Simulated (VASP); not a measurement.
Runs of VASP 6.6.1 on InAsCl2. The cell holds a slab with vacuum, 4 atoms: a = 4.262 Å, b = 4.262 Å, c = 32.000 Å, α = 90.00°, β = 90.00°, γ = 120.00°. The cell was built by a generator and needn't be a form met in nature.

| cell | k mesh | smearing | gap on the mesh (eV) | largest force (eV/Å) |
| --- | --- | --- | --- | --- |
| P3m1, 125.86 Å³/atom | 6 × 6 × 1 | gaussian 0.1 eV | (a) | 1.15 |
| P3m1, 149.07 Å³/atom | 6 × 6 × 1 | gaussian 0.1 eV | 0.61 | 0.03 |
| P3m1, 149.13 Å³/atom | 9 × 9 × 1 | gaussian 0.02 eV | 0.61 | 0.02 |
| P3m1, 149.07 Å³/atom | 9 × 9 × 1 | gaussian 0.02 eV | 0.61 | 0.03 |

Alike in all rows: task single point; level PBE+D3(BJ); potentials or basis VASP PAW PBE potentials, release 64 (In_d, As, Cl); no spin polarisation; cutoff (eV) 520.

Question: Estimate the missing entries.

Answer: (a) 0.93.

Caveats: spin-orbit coupling is left out, which moves the levels of the heavy elements.

A k mesh can miss the band edges, and the runs leave out spin-orbit coupling on As, In.

Cost: 4 timed runs behind this (PBE+D3(BJ) single point; inputs of 4 atoms) took 3.3 to 11 min of wall time each, on one MPI rank of Intel Xeon Platinum 8259CL (Skylake/Cascade Lake). Launch command: `mpirun -np 1 vasp_std > vasp.out`. The hosts were shared with other jobs, which can slow a run.
